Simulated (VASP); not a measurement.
Calculation: LDA (Ceperley-Alder, Perdew-Zunger), VASP's LDA PAW potentials (set 64) (plane waves; VASP).

A VASP calculation is set up with these files.

**INCAR**
```
! general
SYSTEM   = Si
PREC     = Accurate
ENCUT    = 400   ! plane-wave cut-off (eV)
LREAL    = .FALSE.   ! projection in real space or not
LASPH    = .TRUE.   ! aspherical one-centre terms

! electronic loop
EDIFF    = 1E-8   ! SCF stop (eV)
NELM     = 100   ! most electronic steps
ALGO     = Normal

! smearing
ISMEAR   = 0
SIGMA    = 0.01   ! width (eV)

! output
LWAVE    = .FALSE.
LCHARG   = .FALSE.

! other
LEPSILON = .TRUE.
```

### POSCAR
```
Si
1
    0.0000000000     2.7370150313     2.7370150313
    2.7370150313     0.0000000000     2.7370150313
    2.7370150313     2.7370150313     0.0000000000
Si
2
Direct
  0.0000000000   0.0000000000   0.0000000000
  0.2500000000   0.2500000000   0.2500000000
```

**KPOINTS**
```
Automatic
0
gamma
 8 8 8
```

POTCAR, in this order: Si (LDA.64 set). Program: vasp_std.

Output of the run:

### OUTCAR
```
 ion  position               nearest neighbor table
   1  0.000  0.000  0.000-   2 2.37   2 2.37   2 2.37   2 2.37
   2  0.250  0.250  0.250-   1 2.37   1 2.37   1 2.37   1 2.37
  LATTYP: Found a face centered cubic cell.
 ALAT       =     5.4740300626
 Subroutine PRICEL returns:
 Original cell was already a primitive cell.
 Subroutine GETGRP returns: Found 48 space group operations
The static configuration has the point symmetry T_d .
 The point group associated with its full space group is O_h .
The dynamic configuration has the point symmetry T_d .
 Subroutine INISYM returns: Found 48 space group operations
 Subroutine IBZKPT returns following result:
 Found     29 irreducible k-points:

 Following reciprocal coordinates:
            Coordinates               Weight
  0.000000  0.000000  0.000000      1.000000
  0.125000  0.000000  0.000000      8.000000
  0.250000  0.000000  0.000000      8.000000
  0.375000  0.000000  0.000000      8.000000
  0.500000  0.000000  0.000000      4.000000
  0.125000  0.125000  0.000000      6.000000
  0.250000  0.125000  0.000000     24.000000
  0.375000  0.125000  0.000000     24.000000
  0.500000  0.125000  0.000000     24.000000
 -0.375000  0.125000  0.000000     24.000000
 -0.250000  0.125000  0.000000     24.000000
 -0.125000  0.125000  0.000000     12.000000
  0.250000  0.250000  0.000000      6.000000
  0.375000  0.250000  0.000000     24.000000
  0.500000  0.250000  0.000000     24.000000
 -0.375000  0.250000  0.000000     24.000000
 -0.250000  0.250000  0.000000     12.000000
  0.375000  0.375000  0.000000      6.000000
  0.500000  0.375000  0.000000     24.000000
 -0.375000  0.375000  0.000000     12.000000
  0.500000  0.500000  0.000000      3.000000
  0.375000  0.250000  0.125000     24.000000
  0.500000  0.250000  0.125000     48.000000
...
```

OSZICAR:
```
...
RMM:   8    -0.353297411405E+02   -0.96588E-06   -0.39906E-05   798   0.629E-04
RMM:   9    -0.353297402861E+02    0.85442E-06   -0.77001E-06   662   0.203E-04
RMM:  10    -0.353297396294E+02    0.65668E-06   -0.12675E-06   473   0.119E-04
RMM:  11    -0.353297397670E+02   -0.13755E-06   -0.51696E-06   389   0.111E-04
RMM:  12    -0.353297397670E+02   -0.64361E-10   -0.87571E-06   336   0.111E-04
RMM:  13    -0.353297397670E+02    0.70273E-11    0.16808E-06   273   0.110E-04
 Linear response G [H, r] |phi>, progress :
  Direction:   3
       N       E                     dE             d eps       ncg     rms
RMM:   1    -0.221229312205E+02   -0.22123E+02    0.97653E+01  1072   0.459E+01
RMM:   2    -0.183689542649E+02    0.37540E+01   -0.22608E+00   740   0.111E+01
RMM:   3    -0.183782774956E+02   -0.93232E-02   -0.80249E-02   747   0.184E+00
RMM:   4    -0.183771129461E+02    0.11645E-02   -0.29356E-03   774   0.338E-01
RMM:   5    -0.183770593913E+02    0.53555E-04   -0.12100E-04   786   0.642E-02
RMM:   6    -0.183770575600E+02    0.18313E-05   -0.31336E-06   802   0.134E-02
RMM:   7    -0.183770574259E+02    0.13405E-06    0.20286E-05   814   0.278E-03
RMM:   8    -0.183770574284E+02   -0.25083E-08    0.15402E-06   778   0.666E-04
RMM:   9    -0.183770574283E+02    0.64297E-10    0.55763E-06   661   0.229E-04
RMM:  10    -0.183770573072E+02    0.12117E-06    0.69631E-06   508   0.141E-04
RMM:  11    -0.183770572758E+02    0.31392E-07    0.54677E-06   389   0.129E-04
RMM:  12    -0.183770572782E+02   -0.23672E-08    0.96936E-06   271   0.127E-04
RMM:  13    -0.183770572779E+02    0.25352E-09    0.27502E-06   222   0.127E-04
RMM:  14    -0.183770572809E+02   -0.29908E-08    0.26714E-06   195   0.126E-04
 Linear response to external field (no local field effect), progress :
  Direction:   1
       N       E                     dE             d eps       ncg     rms          rms(c)
RMM:   1    -0.209094216089E+01   -0.20909E+01   -0.11057E+01   967   0.518E+00
RMM:   2    -0.210672303042E+01   -0.15781E-01   -0.22519E-02   741   0.958E-01
RMM:   3    -0.210720271760E+01   -0.47969E-03   -0.46239E-04   737   0.108E-01
RMM:   4    -0.210721212456E+01   -0.94070E-05   -0.14143E-05   759   0.173E-02
RMM:   5    -0.210721243935E+01   -0.31479E-06   -0.53787E-07   759   0.264E-03
RMM:   6    -0.210721244944E+01   -0.10088E-07   -0.40742E-08   714   0.471E-04
RMM:   7    -0.210721244888E+01    0.55926E-09   -0.49859E-09   547   0.960E-05
 Linear response to external field (no local field effect), progress :
  Direction:   2
       N       E                     dE             d eps       ncg     rms          rms(c)
RMM:   1    -0.210003025119E+01   -0.21000E+01   -0.11017E+01   964   0.520E+00
RMM:   2    -0.211869893566E+01   -0.18669E-01   -0.22013E-02   744   0.936E-01
RMM:   3    -0.211915507626E+01   -0.45614E-03   -0.43589E-04   740   0.104E-01
RMM:   4    -0.211916397703E+01   -0.89008E-05   -0.13436E-05   764   0.166E-02
RMM:   5    -0.211916427977E+01   -0.30274E-06   -0.51719E-07   754   0.253E-03
RMM:   6    -0.211916428925E+01   -0.94764E-08   -0.41402E-08   707   0.451E-04
 Linear response to external field (no local field effect), progress :
  Direction:   3
       N       E                     dE             d eps       ncg     rms          rms(c)
RMM:   1    -0.732214420686E+00   -0.73221E+00   -0.37551E+00   951   0.354E+00
RMM:   2    -0.751640737542E+00   -0.19426E-01   -0.10893E-02   728   0.728E-01
RMM:   3    -0.751861010136E+00   -0.22027E-03   -0.19892E-04   729   0.826E-02
RMM:   4    -0.751864554747E+00   -0.35446E-05   -0.56793E-06   756   0.126E-02
RMM:   5    -0.751864663878E+00   -0.10913E-06   -0.20038E-07   745   0.187E-03
RMM:   6    -0.751864666197E+00   -0.23192E-08   -0.14299E-08   706   0.325E-04
 Linear response to external field, progress :
  Direction:   1
       N       E                     dE             d eps       ncg     rms          rms(c)
RMM:   1    -0.164113787398E+01   -0.16411E+01   -0.86103E+00  1931   0.462E+00
RMM:   2    -0.165899180006E+01   -0.17854E-01   -0.18637E-02  1504   0.865E-01    0.166E+00
RMM:   3    -0.160731056555E+01    0.51681E-01   -0.35248E-02  1467   0.102E+00    0.919E-01
RMM:   4    -0.164691778216E+01   -0.39607E-01   -0.36533E-02  1481   0.109E+00    0.156E-01
RMM:   5    -0.165994190535E+01   -0.13024E-01   -0.11031E-03  1493   0.263E-01    0.266E-02
RMM:   6    -0.166058547183E+01   -0.64357E-03   -0.28891E-05  1546   0.407E-02    0.161E-02
RMM:   7    -0.166074378695E+01   -0.15832E-03   -0.16343E-06  1537   0.991E-03    0.112E-03
RMM:   8    -0.166080610800E+01   -0.62321E-04   -0.10165E-07  1600   0.188E-03    0.243E-04
RMM:   9    -0.166080103012E+01    0.50779E-05    0.74521E-08  1584   0.552E-04    0.567E-05
RMM:  10    -0.166080301378E+01   -0.19837E-05    0.14492E-07  1184   0.819E-05    0.926E-06
 Linear response to external field, progress :
  Direction:   2
       N       E                     dE             d eps       ncg     rms          rms(c)
RMM:   1    -0.164102407292E+01   -0.16410E+01   -0.86092E+00  1941   0.465E+00
RMM:   2    -0.165902536955E+01   -0.18001E-01   -0.18292E-02  1503   0.872E-01    0.166E+00
RMM:   3    -0.160731319368E+01    0.51712E-01   -0.35179E-02  1467   0.102E+00    0.919E-01
RMM:   4    -0.164693887290E+01   -0.39626E-01   -0.36614E-02  1481   0.109E+00    0.156E-01
RMM:   5    -0.165993559246E+01   -0.12997E-01   -0.11084E-03  1493   0.263E-01    0.265E-02
RMM:   6    -0.166058706258E+01   -0.65147E-03   -0.29643E-05  1545   0.411E-02    0.161E-02
RMM:   7    -0.166074222145E+01   -0.15516E-03   -0.16863E-06  1539   0.100E-02    0.114E-03
RMM:   8    -0.166080613744E+01   -0.63916E-04   -0.13234E-07  1605   0.194E-03    0.244E-04
RMM:   9    -0.166080100531E+01    0.51321E-05   -0.11535E-07  1592   0.563E-04    0.561E-05
RMM:  10    -0.166080296531E+01   -0.19600E-05   -0.66237E-07  1189   0.835E-05    0.929E-06
 Linear response to external field, progress :
  Direction:   3
       N       E                     dE             d eps       ncg     rms          rms(c)
RMM:   1    -0.164102487733E+01   -0.16410E+01   -0.86092E+00  1941   0.465E+00
RMM:   2    -0.165902540221E+01   -0.18001E-01   -0.18295E-02  1503   0.872E-01    0.166E+00
RMM:   3    -0.160731323352E+01    0.51712E-01   -0.35180E-02  1467   0.102E+00    0.919E-01
RMM:   4    -0.164693914534E+01   -0.39626E-01   -0.36617E-02  1481   0.109E+00    0.156E-01
RMM:   5    -0.165993559586E+01   -0.12996E-01   -0.11085E-03  1493   0.263E-01    0.265E-02
RMM:   6    -0.166058713062E+01   -0.65153E-03   -0.29656E-05  1549   0.411E-02    0.161E-02
RMM:   7    -0.166074220413E+01   -0.15507E-03   -0.16856E-06  1539   0.100E-02    0.114E-03
RMM:   8    -0.166080615400E+01   -0.63950E-04   -0.11858E-07  1606   0.194E-03    0.244E-04
RMM:   9    -0.166080101667E+01    0.51373E-05   -0.10338E-08  1594   0.563E-04    0.560E-05
RMM:  10    -0.166080297519E+01   -0.19585E-05    0.13977E-07  1201   0.836E-05    0.930E-06
```

File OUTCAR:
```
------------------------ aborting loop because EDIFF is reached ----------------------------------------

 HEAD OF MICROSCOPIC STATIC DIELECTRIC TENSOR (INDEPENDENT PARTICLE, excluding Hartree and local field effects)
 ------------------------------------------------------
          15.644994     0.000000    -0.000000
           0.000000    15.644994     0.000000
          -0.000000     0.000000    15.644994
 ------------------------------------------------------

 MACROSCOPIC STATIC DIELECTRIC TENSOR (including local field effects in DFT)
 ------------------------------------------------------
          14.829096     0.000000     0.000000
           0.000000    14.829096    -0.000000
           0.000000     0.000000    14.829096
 ------------------------------------------------------

 PIEZOELECTRIC TENSOR (including local field effects)  for field in x, y, z        (e  Angst)
          XX          YY          ZZ          XY          YZ          ZX
  --------------------------------------------------------------------------------
  x     0.00000     0.00000     0.00000     0.00000    -0.00000     0.00000
  y     0.00000     0.00000     0.00000     0.00000     0.00000    -0.00000
  z     0.00000     0.00000     0.00000     0.00000     0.00000     0.00000

 PIEZOELECTRIC TENSOR (including local field effects)  for field in x, y, z        (C/m^2)
          XX          YY          ZZ          XY          YZ          ZX
  --------------------------------------------------------------------------------
  x     0.00000     0.00000     0.00000     0.00000    -0.00000     0.00000
  y     0.00000     0.00000     0.00000     0.00000     0.00000    -0.00000
  z     0.00000     0.00000     0.00000     0.00000     0.00000     0.00000

 BORN EFFECTIVE CHARGES (including local field effects) (in |e|, cummulative output)
 ---------------------------------------------------------------------------------
 ion    1
    1    -0.00000    -0.00000     0.00000
    2    -0.00000    -0.00000    -0.00000
    3     0.00000    -0.00000    -0.00000
 ion    2
    1     0.00000     0.00000    -0.00000
    2     0.00000     0.00000     0.00000
    3     0.00000     0.00000     0.00000
```
(Selected blocks of OUTCAR.)

### OUTCAR
```
 val. band max:        5.5312295992   @ k =   0.0000   0.0000   0.0000

 cond. band min:       6.0809893548   @ k =   0.3750   0.3750   0.0000


 Fermi energy:         5.6377946534

 k-point     1 :       0.0000    0.0000    0.0000
  band No.  band energies     occupation
      1      -6.2657      2.00000
      2       5.5312      2.00000
      3       5.5312      2.00000
      4       5.5312      2.00000
      5       8.0440      0.00000
      6       8.0440      0.00000
      7       8.0440      0.00000
      8       8.4696      0.00000

 k-point     2 :       0.1250    0.0000    0.0000
  band No.  band energies     occupation
      1      -6.0657      2.00000
      2       3.9243      2.00000
      3       5.2484      2.00000
      4       5.2484      2.00000
      5       7.8779      0.00000
      6       8.4583      0.00000
      7       8.4583      0.00000
      8       9.9091      0.00000

 k-point     3 :       0.2500    0.0000    0.0000
  band No.  band energies     occupation
      1      -5.4823      2.00000
      2       1.6298      2.00000
      3       4.7871      2.00000
      4       4.7871      2.00000
      5       7.3742      0.00000
      6       8.9729      0.00000
      7       8.9729      0.00000
      8      12.1025      0.00000

 k-point     4 :       0.3750    0.0000    0.0000
  band No.  band energies     occupation
      1      -4.6081      2.00000
      2      -0.3517      2.00000
      3       4.4663      2.00000
      4       4.4663      2.00000
      5       7.0035      0.00000
      6       8.9348      0.00000
      7       8.9348      0.00000
      8      13.1523      0.00000

 k-point     5 :       0.5000    0.0000    0.0000
  band No.  band energies     occupation
      1      -3.9868      2.00000
      2      -1.3507      2.00000
      3       4.3565      2.00000
      4       4.3565      2.00000
      5       6.8740      0.00000
      6       8.8307      0.00000
      7       8.8307      0.00000
...
```

The dielectric response may not be converged in the k-mesh; for small gaps it tends to come out too large.

The compound is Si in the diamond structure. This cell is one point of a volume scan, at 1.04 of the reference volume.
